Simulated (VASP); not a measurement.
# KRuO2 (P4/mmm) in VASP: further runs, part 2 of 2

VASP 6.6.1.

### 4 Relaxation of cell and atoms, PBE

This run uses another cell than the first one, of 15.50 Å³/atom, 1.037 times its volume.

The input, INCAR:

```
PREC = Normal
ENCUT = 520
EDIFF = 1E-4
ISMEAR = 0
SIGMA = 0.15
LREAL = False
LASPH = True
NELM = 60
ALGO = Fast
ISIF = 3
LWAVE = False
LCHARG = False
GGA = PE
IBRION = 2
NSW = 24
EDIFFG = -0.08
```

The input, KPOINTS:

```
regular mesh
0
Gamma
  4 4 4
```

The input, POSCAR:

```
KRuO2
1.0
    4.0275445200      0.0000000000      0.0000000000
    0.0000000000      4.0275445200      0.0000000000
    0.0000000000      0.0000000000      3.8213211100
K Ru O
1 1 2
Direct
    0.0000000000      0.0000000000      0.0000000000
    0.5000000000      0.5000000000      0.0000000000
    0.0000000000      0.5000000000      0.5000000000
    0.5000000000      0.0000000000      0.5000000000
```

Potentials or basis: VASP PAW PBE potentials, release 64 (K_sv, Ru_pv, O).

Run with:

```
cat potpaw_PBE.64/K_sv/POTCAR potpaw_PBE.64/Ru_pv/POTCAR potpaw_PBE.64/O/POTCAR > POTCAR
mpirun -np 1 vasp_std > vasp.out
```

OUTCAR:

```text
PREC = Normal
   ENCUT = 520
   EDIFF = 1E-4
   ISMEAR = 0
   LREAL = False
   LASPH = True
   NELM = 60
   ISIF = 3
   GGA = PE
   IBRION = 2
   NSW = 24
   EDIFFG = -0.08

 ion  position               nearest neighbor table
   1  0.000  0.000  0.000-   3 2.78   4 2.78   3 2.78   4 2.78   3 2.78   3 2.78   4 2.78   4 2.78
                             2 2.85   2 2.85   2 2.85   2 2.85
   2  0.500  0.500  0.000-   1 2.85   1 2.85   1 2.85   1 2.85
   3  0.000  0.500  0.500-   1 2.78   1 2.78   1 2.78   1 2.78
   4  0.500  0.000  0.500-   1 2.78   1 2.78   1 2.78   1 2.78

  LATTYP: Found a simple tetragonal cell.
 ALAT       =     4.0275445200
 C/A-ratio  =     0.9487967398

  Lattice vectors:

 A1 = (   4.0275445200,   0.0000000000,   0.0000000000)
 A2 = (   0.0000000000,   4.0275445200,   0.0000000000)
 A3 = (   0.0000000000,   0.0000000000,   3.8213211100)

Analysis of symmetry for initial positions (statically):
=====================================================================
 Subroutine PRICEL returns:
 Original cell was already a primitive cell.

 Routine SETGRP: Setting up the symmetry group for a
 simple tetragonal supercell.

 Subroutine GETGRP returns: Found 16 space group operations
 (whereof 16 operations were pure point group operations)
 out of a pool of 16 trial point group operations.

The static configuration has the point symmetry D_4h.

Analysis of symmetry for dynamics (positions and initial velocities):
=====================================================================
 Subroutine PRICEL returns:
 Original cell was already a primitive cell.

 Routine SETGRP: Setting up the symmetry group for a
 simple tetragonal supercell.

 Subroutine GETGRP returns: Found 16 space group operations
 (whereof 16 operations were pure point group operations)
 out of a pool of 16 trial point group operations.

The dynamic configuration has the point symmetry D_4h.

 Subroutine INISYM returns: Found 16 space group operations
 (whereof 16 operations are pure point group operations),
 and found     1 'primitive' translations
[... 103 lines left out ...]
   NELECT =      35.0000    total number of electrons
   NUPDOWN=      -1.0000    fix difference up-down
   EMIN   =  10.00;   EMAX   =-10.00  energy-range for DOS
   EFERMI =   0.00;   METHOD = LEGACY
   ISMEAR =     0;   SIGMA  =   0.15  broadening in eV -4-tet -1-fermi 0-gaus
   EFERMI_NEDOS =   21; number of points for ismear=-14 and -15
   IALGO  =     68    algorithm
   IMIX   =      4    mixing-type and parameters
     AMIX     =   0.40;   BMIX     =  1.00
     AMIX_MAG =   1.60;   BMIX_MAG =  1.00
  volume/ion in A,a.u.               =      15.50       104.58
  Fermi-wavevector in a.u.,A,eV,Ry     =   1.353109  2.557005 24.910959  1.830904
  Thomas-Fermi vector in A             =   2.480392
   LORBIT       =      0    0 simple, 1 ext, 2 COOP (PROOUT), +10 PAW based schemes
   GGA     = PE    functional components
   LHFCALC =     F    Hartree Fock is set to
   AEXX    =    0.0000 exact exchange contribution
   IVDW    =     0    specifies the selected vdW correction
   LEPSILON=     F    determine dielectric tensor
   LRPA    =     F    only Hartree local field effects (RPA)
 conjugate gradient relaxation of ions
 non-spin polarized calculation
 RMM-DIIS sequential band-by-band and
 Gauss-broadening in eV      SIGMA  =   0.15
  energy-cutoff  :      520.00
  volume of cell :       61.99
 maximum number of plane-waves:      1682
   NGX = 15   NGY = 15   NGZ = 15

--------------------------------------- Ionic step        1  -------------------------------------------

 number of electron      35.0000006 magnetization

 Free energy of the ion-electron system (eV)
  ---------------------------------------------------
  ext. energy  EPLUGINS =         0.00000000
  ---------------------------------------------------
  free energy    TOTEN  =       -16.49255367 eV

  energy without entropy =      -16.40842735  energy(sigma->0) =      -16.45049051

------------------------ aborting loop because EDIFF is reached ----------------------------------------

  FORCE on cell =-STRESS in cart. coord.  units (eV):
  Direction    XX          YY          ZZ          XY          YZ          ZX
  --------------------------------------------------------------------------------------
  -------------------------------------------------------------------------------------
  Total        0.4531329      0.4531329    -15.1486591      0.0000000      0.0000000      0.0000000
  in kB       11.7122936     11.7122936   -391.5529871      0.0000000      0.0000000      0.0000000
  external PRESSURE =    -122.7094666 kB  Pullay stress =       0.0000000 kB
[... 291 lines left out ...]
--------------------------------------- Ionic step        9  -------------------------------------------

 number of electron      35.0000021 magnetization

 Free energy of the ion-electron system (eV)
  ---------------------------------------------------
  ext. energy  EPLUGINS =         0.00000000
  ---------------------------------------------------
  free energy    TOTEN  =       -19.74944100 eV

  energy without entropy =      -19.68553898  energy(sigma->0) =      -19.71748999

 E-fermi :   4.6265     XC(G=0): -11.9770

 val. band max:        4.6245891797   @ k =   0.5000   0.0000   0.2500
 cond. band min:       4.6275328347   @ k =   0.2500   0.0000   0.0000
 fundamental gap:      0.0029436550
 Fermi energy:         4.6265421404

 k-point     1 :       0.0000    0.0000    0.0000
  band No.  band energies     occupation
      1     -38.0006      2.00000
      2     -38.0006      2.00000
      3     -37.9338      2.00000
      4     -22.9634      2.00000
      5     -12.5952      2.00000
      6     -12.1691      2.00000
[... 452 lines left out ...]
  FREE ENERGIE OF THE ION-ELECTRON SYSTEM (eV)
  ---------------------------------------------------
  free  energy   TOTEN  =       -19.7494410028 eV

  energy  without entropy=      -19.6855389776  energy(sigma->0) =      -19.71748999

 reached required accuracy - stopping structural energy minimisation
```

Wall time 79 s (1 thread of Intel Xeon Platinum 8259CL at 2.50GHz (Skylake/Cascade Lake), shared host); peak memory 0.16 GiB.

What came out:

```
Free energy                            : -19.7494 eV
Relaxed volume                         : 11.85 Å³/atom
Relaxed cell                           : a = 4.181 Å, b = 4.181 Å, c = 2.712 Å, α = 90.00°, β = 90.00°, γ = 90.00°
Space group after relaxing (to 0.05 Å) : P4/mmm (No. 123)
Energy gained by relaxing              : 814.2 meV/atom
Ionic steps                            : 9
Pressure after relaxing                : 0.0 GPa
Band gap on the k mesh                 : none (metal or under the smearing width)
```

Stress tensor (GPa, compression positive):
```
 0.10  0.00  0.00
 0.00  0.10  0.00
 0.00  0.00 -0.07
```

Step by step:
```
step  energy change (eV)  largest force (eV/Å)  pressure (GPa)  volume (Å³)
   1              0.0000                0.0000          -12.27        61.99
   2             -2.5664                0.0000           -7.18        51.22
   3             -3.1497                0.0000            1.63        46.71
   4             -3.1823                0.0000            7.44        44.98
   5             -3.1868                0.0000            5.89        45.40
   6             -3.2537                0.0000           -1.44        48.03
   7             -3.2548                0.0000           -0.93        47.74
   8             -3.2548                0.0000           -0.67        47.67
   9             -3.2569                0.0000            0.04        47.41
```

Final structure:
```yaml
crystal:
  lattice:
    - [4.18075, 0.00000, 0.00000]
    - [0.00000, 4.18075, 0.00000]
    - [0.00000, 0.00000, 2.71228]
  atoms:
    - { symbol: K, position: [0.00000, 0.00000, 0.00000] }
    - { symbol: Ru, position: [0.50000, 0.50000, 0.00000] }
    - { symbol: O, position: [0.00000, 0.50000, 0.50000] }
    - { symbol: O, position: [0.50000, 0.00000, 0.50000] }
```

Levels at points of the mesh, in eV from the Fermi level:
```tsv
k point	band 13	band 14	band 15	band 16	band 17	band 18	band 19	band 20	band 21
(0.00, 0.00, 0.00)	-1.50	-0.70	-0.70	-0.56	-0.48	-0.42	0.07	0.07	2.70
(0.50, 0.00, 0.00)	-2.11	-1.71	-1.55	-0.69	0.08	0.15	0.27	1.48	5.99
(0.50, 0.50, 0.00)	-2.65	-1.71	-1.71	-1.24	0.22	1.45	1.45	1.97	6.93
(0.00, 0.00, 0.50)	-4.71	-1.57	-1.57	-0.92	1.56	1.63	1.80	1.80	7.02
(0.50, 0.00, 0.50)	-2.66	-2.11	-2.02	-0.52	-0.34	-0.13	1.63	1.80	8.25
(0.50, 0.50, 0.50)	-1.57	-1.57	-1.29	-1.26	-0.92	-0.68	-0.57	0.05	6.68
```

Caveat: the k mesh is coarse (spacing up to 0.41 Å⁻¹), so the values aren't converged; the volume moved by over 15 % at a fixed basis, so the end points are rough; an odd number of electrons without spin polarisation forces a metal; a magnetic or distorted state may lie lower; the relaxation stopped at a loose force limit of 0.08 eV/Å, so its end isn't a converged minimum.
